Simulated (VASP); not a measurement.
OSZICAR of a VASP run on TaC (rock salt):

OSZICAR:
```
       N       E                     dE             d eps       ncg     rms          rms(c)
DAV:   1     0.801219698122E+02    0.80122E+02   -0.83057E+03  2288   0.134E+03
DAV:   2    -0.223829726522E+02   -0.10250E+03   -0.98383E+02  2639   0.321E+02
DAV:   3    -0.257034290430E+02   -0.33205E+01   -0.32432E+01  2889   0.517E+01
DAV:   4    -0.257527558041E+02   -0.49327E-01   -0.49134E-01  2689   0.592E+00
DAV:   5    -0.257535719444E+02   -0.81614E-03   -0.81483E-03  2930   0.607E-01    0.259E+01
DAV:   6    -0.221969752120E+02    0.35566E+01   -0.16916E+01  2483   0.330E+01    0.995E+00
DAV:   7    -0.221411646750E+02    0.55811E-01   -0.34698E-01  2496   0.536E+00    0.608E+00
DAV:   8    -0.221171318500E+02    0.24033E-01   -0.69303E-02  2482   0.253E+00    0.420E-01
DAV:   9    -0.221158168679E+02    0.13150E-02   -0.12085E-02  2616   0.708E-01    0.212E-01
DAV:  10    -0.221155290163E+02    0.28785E-03   -0.20030E-03  2564   0.408E-01    0.321E-02
DAV:  11    -0.221155143289E+02    0.14687E-04   -0.66209E-05  2680   0.895E-02    0.188E-02
DAV:  12    -0.221155115000E+02    0.28289E-05   -0.11385E-05  2681   0.347E-02    0.964E-03
DAV:  13    -0.221155112157E+02    0.28436E-06   -0.41609E-07  2465   0.815E-03    0.961E-04
DAV:  14    -0.221155112159E+02   -0.20236E-09   -0.15383E-08  1240   0.120E-03
   1 F= -.22115511E+02 E0= -.22115389E+02  d E =-.366174E-03
```

Q: Which electronic solver shows in the log?

A: It is blocked Davidson (ALGO = Normal, or the opening steps of other solvers). The INCAR had ALGO = Normal.

Q: Can the final energy be trusted as converged?

A: Self-consistency was reached. It stopped with EDIFF = 1E-7, NELM = 100 (PW91 GGA, plane waves, VASP's PBE PAW potentials (set 64)).

The compound is TaC in the rock salt structure. This cell is one point of a volume scan, at 0.97 of the reference volume. The electron count is odd and the run is not spin-polarised, which forces a metal.
